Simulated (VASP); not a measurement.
Given:

```yaml
crystal:
  lattice:
    - [0.00000, 5.42710, 5.42710]
    - [5.42710, 0.00000, 5.42710]
    - [5.42710, 5.42710, 0.00000]
  atoms:
    - { symbol: Cd, position: [0.00000, 0.00000, 0.00000] }
    - { symbol: Cd, position: [0.25000, 0.25000, 0.25000] }
    - { symbol: In, position: [0.62500, 0.12500, 0.62500] }
    - { symbol: In, position: [0.12500, 0.62500, 0.62500] }
    - { symbol: In, position: [0.62500, 0.62500, 0.12500] }
    - { symbol: In, position: [0.62500, 0.62500, 0.62500] }
    - { symbol: S, position: [0.38440, 0.84680, 0.38440] }
    - { symbol: S, position: [0.40320, 0.86560, 0.86560] }
    - { symbol: S, position: [0.38440, 0.38440, 0.84680] }
    - { symbol: S, position: [0.86560, 0.40320, 0.86560] }
    - { symbol: S, position: [0.38440, 0.38440, 0.38440] }
    - { symbol: S, position: [0.86560, 0.86560, 0.86560] }
    - { symbol: S, position: [0.84680, 0.38440, 0.38440] }
    - { symbol: S, position: [0.86560, 0.86560, 0.40320] }
```

The numbers are results of PBEsol GGA, VASP's PBE PAW potentials (set 64) (plane waves; VASP), not measurements. Run with LREAL = Auto, 400 eV cut-off, 7×7×7 Γ-centred mesh, Gaussian smearing of 0.010 eV, potentials Cd In_d S.

**Question.** Give the direction-averaged independent-particle dielectric function (no local fields, no excitons; a broadening of 0.1 eV leaves a tail below the gap, and fine structure carries the noise of the k-mesh).

**Answer.** 
```tsv
ħω (eV)	ε₁	ε₂
0.00	7.84	0.00
0.20	7.86	0.02
0.50	7.94	0.04
0.80	8.11	0.08
1.10	8.41	0.14
1.40	8.97	0.47
1.70	9.04	0.69
2.00	9.58	1.29
2.30	9.15	1.67
2.60	10.42	2.35
2.90	10.54	2.97
3.20	10.79	3.92
3.50	11.50	5.36
3.80	11.93	7.46
4.10	10.19	10.88
4.40	7.22	11.87
4.70	3.04	10.19
5.00	3.69	8.51
5.30	4.85	8.88
5.60	3.13	10.05
5.90	1.49	10.70
6.20	-0.23	9.32
6.50	-0.68	8.32
6.80	-1.39	6.87
7.10	-1.45	6.35
7.40	-1.72	5.82
7.70	-1.60	5.11
8.00	-1.15	4.85
8.30	-1.52	4.89
8.60	-1.90	4.44
8.90	-2.23	3.96
9.20	-1.94	3.38
```
ε₂ peaks at 4.5 eV (height 12.3), 5.9 eV (height 10.7); ε₁(0) averages 7.84, so the electronic refractive index below the gap tends to √7.84 = 2.80.

The compound is CdIn2S4 in the spinel structure. It was relaxed first.
